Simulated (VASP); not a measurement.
These are PBE GGA with D3 dispersion (Becke-Johnson damping), VASP's PBE PAW potentials (set 64) (plane waves; VASP) values and carry that method's errors.

VASP ran on this input.

**INCAR**
```
SYSTEM = NbRu
PREC = Accurate; ENCUT = 400; LREAL = .FALSE.
LASPH = .TRUE.; ICHARG = 11
EDIFF = 1E-7; NELM = 100; ALGO = Normal
LMAXMIX = 4
ISMEAR = 0; SIGMA = 0.05
GGA = PE; IVDW = 12
LWAVE = .FALSE.; LCHARG = .FALSE.; LORBIT = 11
```

**KPOINTS**
```
k-points along high-symmetry lines
10
Line-mode
Reciprocal
  0.000000   0.000000   0.000000 ! GAMMA
  0.000000   0.500000   0.000000 ! X

  0.000000   0.500000   0.000000 ! X
  0.500000   0.500000   0.000000 ! M

  0.500000   0.500000   0.000000 ! M
  0.000000   0.000000   0.000000 ! GAMMA

  0.000000   0.000000   0.000000 ! GAMMA
  0.000000   0.000000   0.500000 ! Z

  0.000000   0.000000   0.500000 ! Z
  0.000000   0.500000   0.500000 ! R

  0.000000   0.500000   0.500000 ! R
  0.500000   0.500000   0.500000 ! A

  0.500000   0.500000   0.500000 ! A
  0.000000   0.000000   0.500000 ! Z

  0.000000   0.500000   0.000000 ! X
  0.000000   0.500000   0.500000 ! R

  0.500000   0.500000   0.000000 ! M
  0.500000   0.500000   0.500000 ! A
```

### POSCAR
```
NbRu
1
    3.0445090397     0.0000000000     0.0000000000
    0.0000000000     3.0445090397     0.0000000000
   -0.0000000000     0.0000000000     3.3348332264
Ru Nb
1 1
Direct
  0.5000000000   0.5000000000   0.5000000000
  0.0000000000   0.0000000000   0.0000000000
```

POTCAR, in this order: Ru_pv Nb_sv (PBE.64 set). Program: vasp_std. Read from the step before: CHGCAR.

The run wrote:

File OSZICAR:
```
       N       E                     dE             d eps       ncg     rms          rms(c)
DAV:   1     0.252825245369E+03    0.25283E+03   -0.14446E+04  3060   0.139E+03
DAV:   2    -0.107269452836E+02   -0.26355E+03   -0.26041E+03  3617   0.501E+02
DAV:   3    -0.192839040674E+02   -0.85570E+01   -0.82423E+01  4840   0.802E+01
DAV:   4    -0.195520635172E+02   -0.26816E+00   -0.26621E+00  4076   0.120E+01
DAV:   5    -0.195615843953E+02   -0.95209E-02   -0.94741E-02  4890   0.195E+00
DAV:   6    -0.195617397363E+02   -0.15534E-03   -0.15524E-03  4072   0.221E-01
DAV:   7    -0.195617442482E+02   -0.45119E-05   -0.45106E-05  4942   0.311E-02
DAV:   8    -0.195617444129E+02   -0.16473E-06   -0.16633E-06  3689   0.409E-03
DAV:   9    -0.195617444260E+02   -0.13037E-07   -0.12895E-07  3091   0.854E-04
   1 F= -.20943568E+02 E0= -.20942249E+02  d E =-.263628E-02
```

OUTCAR:
```
 val. band max:       12.9196012106   @ k =   0.0000   0.3333   0.0000

 cond. band min:      12.9275672470   @ k =   0.0000   0.5000   0.2778



 k-point     1 :       0.0000    0.0000    0.0000
  band No.  band energies     occupation
      1     -42.5777      2.00000
      2     -30.1001      2.00000
      3     -30.0463      2.00000
      4     -30.0463      2.00000
      5     -18.5132      2.00000
      6     -18.3676      2.00000
      7     -18.3676      2.00000
      8       5.3252      2.00000
      9       6.9952      2.00000
     10       7.1839      2.00000
     11      10.4712      2.00000
     12      10.4712      2.00000
     13      11.2462      2.00000
     14      13.2272      0.00000
     15      14.3807      0.00000
     16      16.5093      0.00000
     17      16.6670      0.00000

 k-point     2 :       0.0000    0.0556    0.0000
  band No.  band energies     occupation
      1     -42.5763      2.00000
      2     -30.0994      2.00000
      3     -30.0508      2.00000
      4     -30.0457      2.00000
      5     -18.5129      2.00000
      6     -18.3858      2.00000
      7     -18.3669      2.00000
      8       5.3987      2.00000
      9       7.0407      2.00000
     10       7.2384      2.00000
     11      10.4584      2.00000
     12      10.4969      2.00000
     13      11.2289      2.00000
     14      13.2411      0.00000
     15      14.3330      0.00000
     16      16.3345      0.00000
     17      16.4746      0.00000

 k-point     3 :       0.0000    0.1111    0.0000
  band No.  band energies     occupation
      1     -42.5723      2.00000
      2     -30.0971      2.00000
      3     -30.0636      2.00000
      4     -30.0439      2.00000
      5     -18.5119      2.00000
      6     -18.4378      2.00000
      7     -18.3647      2.00000
      8       5.6148      2.00000
      9       7.1667      2.00000
     10       7.4062      2.00000
     11      10.4235      2.00000
     12      10.5729      2.00000
...
```

The density is held fixed in this step, so its total energy and stress have no physical meaning.

The structure comes from a measured NbRu entry (P4/mmm) of the Crystallography Open Database, whose conditions weren't checked. It was relaxed first. The electron count is odd and the run is not spin-polarised, which forces a metal.
